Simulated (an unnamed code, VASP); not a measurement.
# WSe2 (2H WSe2 monolayer): VASP beside the unnamed code, part 2 of 2

One calculation is typed for both programs; each brings its own data sets. How far apart do they land? Of the first pair: The structure shown is the end of the unnamed-code relaxation below.

VASP 6.6.1 and the unnamed code.

So far: Set-up; the unnamed code: relaxation, PBE; VASP: single point, PBE, cell relaxed in part, pair 1; Differences.

## (6) VASP: single point, PBE, start cell, pair 2

Level of this step: PBE, no spin polarisation; plane waves and PAW (W, Se) (VASP).

The same cell, functional, mesh and smearing now go to VASP, with its own data sets.

Contents of INCAR:

```
SYSTEM = WSe2
PREC = Accurate
ENCUT = 520
EDIFF = 1E-06
NELM = 120
ISMEAR = -1
SIGMA = 0.05
LREAL = .FALSE.
ALGO = Normal
GGA = PE
NBANDS = 15
LASPH = .TRUE.
LORBIT = 11
LWAVE = .FALSE.
LCHARG = .FALSE.
ISIF = 2
GGA_COMPAT = .FALSE.
EFERMI = MIDGAP
```

Contents of POSCAR:

```
WSe2
1.0
    3.5926800000      0.0000000000      0.0000000000
   -1.7963400000      3.1113520000      0.0000000000
    0.0000000000      0.0000000000     16.6500000000
W Se
1 2
Direct
    0.0000000000      0.0000000000      0.5000000000
    0.3333333869      0.6666667738      0.6096821622
    0.3333333869      0.6666667738      0.3903178378
```

Contents of KPOINTS:

```
Automatic mesh
0
Gamma
6 6 1
0 0 0
```

PAW data sets: W and Se (PBE family, release 64).

Command:

```console
mpirun -np 1 vasp_std
```

Numbers of over 12 decimals in the logs are rounded to 6 here.

Output:

```text
[... set-up lines as in an earlier step ...]
 entering main loop
       N       E                     dE             d eps       ncg     rms          rms(c)
DAV:   1     0.104505971030E+03    0.10451E+03   -0.63821E+03   210   0.919E+02
DAV:   2    -0.103215541478E+02   -0.11483E+03   -0.10465E+03   326   0.158E+02
DAV:   3    -0.219418217624E+02   -0.11620E+02   -0.11515E+02   301   0.604E+01
DAV:   4    -0.221767849525E+02   -0.23496E+00   -0.23458E+00   231   0.102E+01
[...]
DAV:  19    -0.204039946198E+02   -0.42611E-05   -0.22816E-07   204   0.334E-03    0.617E-04
DAV:  20    -0.204039975842E+02   -0.29643E-05   -0.20610E-07   182   0.169E-03    0.179E-04
DAV:  21    -0.204039980552E+02   -0.47103E-06   -0.42752E-08   189   0.755E-04
   1 F= -.20403998E+02 E0= -.20403997E+02  d E =-.289507E-05
```

Hardware: 1 MPI rank of Intel Xeon Platinum 8259CL at 2.50GHz (Skylake/Cascade Lake), shared host.

OUTCAR, selected parts (step 6):

```text
  Total       -8.6615208     -8.6615200    -10.4170129     -0.0000000     -0.0000000      0.0000000
  in kB      -74.5629042    -74.5628971    -89.6750988     -0.0000000     -0.0000000      0.0000000
  external PRESSURE =     -79.6003000 kB  Pullay stress =       0.0000000 kB

 POSITION                                       TOTAL-FORCE (eV/Angst)
 -----------------------------------------------------------------------------------
      0.00000      0.00000      8.32500        -0.000000     -0.000000     -0.000000
      0.00000      2.07423     10.15121         0.000000     -0.000000     -2.849430
      0.00000      2.07423      6.49879         0.000000      0.000000      2.849430
 -----------------------------------------------------------------------------------
    total drift:                                0.000000     -0.000254      0.000000

  FREE ENERGIE OF THE ION-ELECTRON SYSTEM (eV)
  ---------------------------------------------------
  free  energy   TOTEN  =       -20.4039980552 eV

  energy  without entropy=      -20.4039951601  energy(sigma->0) =      -20.40399661

[... 3 further parts left out ...]
[key lines of the parts left out:]
E-fermi :  -1.2816
```

## (7) Differences

What differs besides the data sets and the points named for the pairs above, as far as they apply: the data sets hold 46 valence electrons in the unnamed code (on its default PAW (the set named soft_2) files) and 18 in VASP; the cutoff is 420 eV in the unnamed code and 520 eV in VASP. Total energies have different zeros and are not compared.

Forces (eV/Å; atoms numbered as in POSCAR):

```
atom       unnamed x, y, z          VASP x, y, z
  W1   0.000, 0.000, 0.000   0.000, 0.000, 0.000
 Se2  0.000, 0.000, -2.782  0.000, 0.000, -2.849
 Se3   0.000, 0.000, 2.782   0.000, 0.000, 2.849
```

The forces differ by 32 meV/Å r.m.s., which is 2.4 % of the r.m.s. force of 1.343 eV/Å (both taken over all components). Where the cell holds vacuum, a pressure given here is an average over it and none of the material.

## (8) the unnamed code: relaxation, PBE

This run makes the geometry at which the two programs are then compared.

The structure compared here is the end of the unnamed-code relaxation.

This is the run of step 5 again, met here at its other cell.

## (9) VASP: single point, PBE, cell relaxed in part, pair 3

The same cell, functional, mesh and smearing now go to VASP, with its own data sets.

INCAR, as its differences from that of step 6:

```diff
@@ -2,3 +2,3 @@
 PREC = Accurate
-ENCUT = 520
+ENCUT = 600
 EDIFF = 1E-06
```

Contents of POSCAR:

```
WSe2
1.0
    3.3203677551      0.0000000000      0.0000000000
   -1.6601838776      2.8755228258      0.0000000000
    0.0000000000      0.0000000000     16.6500000000
W Se
1 2
Direct
    0.0000000000      0.0000000000      0.5000000000
    0.3333333333      0.6666666667      0.6008166824
    0.3333333333      0.6666666667      0.3991833176
```

KPOINTS is that of step 6.

Command:

```console
mpirun -np 1 vasp_std
```

Output:

```text
[... set-up lines as in an earlier step ...]
 entering main loop
       N       E                     dE             d eps       ncg     rms          rms(c)
DAV:   1     0.130086486925E+03    0.13009E+03   -0.68173E+03   210   0.101E+03
DAV:   2    -0.957770827249E+01   -0.13966E+03   -0.12923E+03   328   0.195E+02
DAV:   3    -0.225072440448E+02   -0.12930E+02   -0.12752E+02   301   0.641E+01
DAV:   4    -0.227508228811E+02   -0.24358E+00   -0.24271E+00   259   0.105E+01
[...]
DAV:  19    -0.216745195913E+02   -0.45451E-05   -0.21906E-07   203   0.171E-03    0.644E-04
DAV:  20    -0.216745211223E+02   -0.15310E-05   -0.11972E-07   196   0.134E-03    0.280E-04
DAV:  21    -0.216745212087E+02   -0.86392E-07   -0.10673E-08   210   0.730E-04
   1 F= -.21674521E+02 E0= -.21674521E+02  d E =-.425523E-07
```

OUTCAR, selected parts (step 9):

```text
  Total       -0.1801214     -0.1801214     -0.1835457      0.0000000     -0.0000000      0.0000000
  in kB       -1.8153430     -1.8153430     -1.8498545      0.0000000     -0.0000000      0.0000000
  external PRESSURE =      -1.8268468 kB  Pullay stress =       0.0000000 kB

 POSITION                                       TOTAL-FORCE (eV/Angst)
 -----------------------------------------------------------------------------------
      0.00000      0.00000      8.32500         0.000000      0.000000      0.000000
     -0.00000      1.91702     10.00360        -0.000000      0.000000     -0.053041
     -0.00000      1.91702      6.64640        -0.000000      0.000000      0.053041
 -----------------------------------------------------------------------------------
    total drift:                                0.000000     -0.000000     -0.000000

  FREE ENERGIE OF THE ION-ELECTRON SYSTEM (eV)
  ---------------------------------------------------
  free  energy   TOTEN  =       -21.6745212087 eV

  energy  without entropy=      -21.6745211662  energy(sigma->0) =      -21.67452119

[... 2 parts as in an earlier step ...]

[... 1 further part left out ...]
[key lines of the parts left out:]
E-fermi :  -0.4682
```

## (10) Differences

What differs besides the data sets and the points named for the pairs above, as far as they apply: the data sets hold 46 valence electrons in the unnamed code (on its default PAW (the set named soft_2) files) and 18 in VASP. Total energies have different zeros and are not compared.

Compared:

| quantity | unnamed code | VASP | difference |
| --- | --- | --- | --- |
| pressure (GPa) | -0.01 | -0.18 | +0.17 |
| gap on the k mesh (eV) | 1.549 | 1.536 | +0.013 |

Forces (eV/Å; atoms numbered as in POSCAR):

| atom | unnamed code x, y, z | VASP x, y, z |
| --- | --- | --- |
| W1 | 0.000, 0.000, 0.000 | 0.000, 0.000, 0.000 |
| Se2 | 0.000, 0.000, -0.003 | 0.000, 0.000, -0.053 |
| Se3 | 0.000, 0.000, 0.003 | 0.000, 0.000, 0.053 |

The forces differ by 23 meV/Å r.m.s., where the r.m.s. force is 0.002 eV/Å in the unnamed code and 0.025 eV/Å in VASP: the atoms lie near their places of rest in the unnamed code, so a percentage would say little (all taken over all components). A gap on the mesh is an upper bound, since the band edges may lie between its points; neither run holds spin-orbit coupling, which can move the band edges of a compound of W. Where the cell holds vacuum, a pressure given here is an average over it and none of the material.

## (11) Summary of results

* r.m.s. force difference (single point, PBE, cell relaxed in part, pair 1): 24 meV/Å
* r.m.s. force difference (single point, PBE, start cell, pair 2): 2.4 % of the r.m.s. force
* r.m.s. force difference (single point, PBE, cell relaxed in part, pair 3): 23 meV/Å

The r.m.s. force difference is 24 meV/Å (single point, PBE, cell relaxed in part, pair 1), beyond the 12 meV/Å picked in this series as the mark of a large difference. The data sets hold unlike numbers of valence electrons (46 in the unnamed code and 18 in VASP), so part of the differences may come from the potentials. What causes the difference of the single point, PBE, cell relaxed in part, pair 1 pair stays open here. What causes the difference of the single point, PBE, cell relaxed in part, pair 3 pair stays open here. Pairs 1 and 3 hold one cell, so they aren't independent. How closely two codes agree says nothing of how well the functional describes the real material.

[Lines on the potential files, build, host, timing and source positions are cut from VASP's logs without a mark.]

[Logs are printed without paths, hosts, clocks, repeated set-up lines and the standing remarks that a program may print on its own settings, such as how far it seeks lower states.]

[Hosts, paths, dates, database ids (printed as entryN), source tags and the programs' standing remarks are cut or masked in the printed files.]

[VASP runs that did not converge can be left out without a line of their own.]
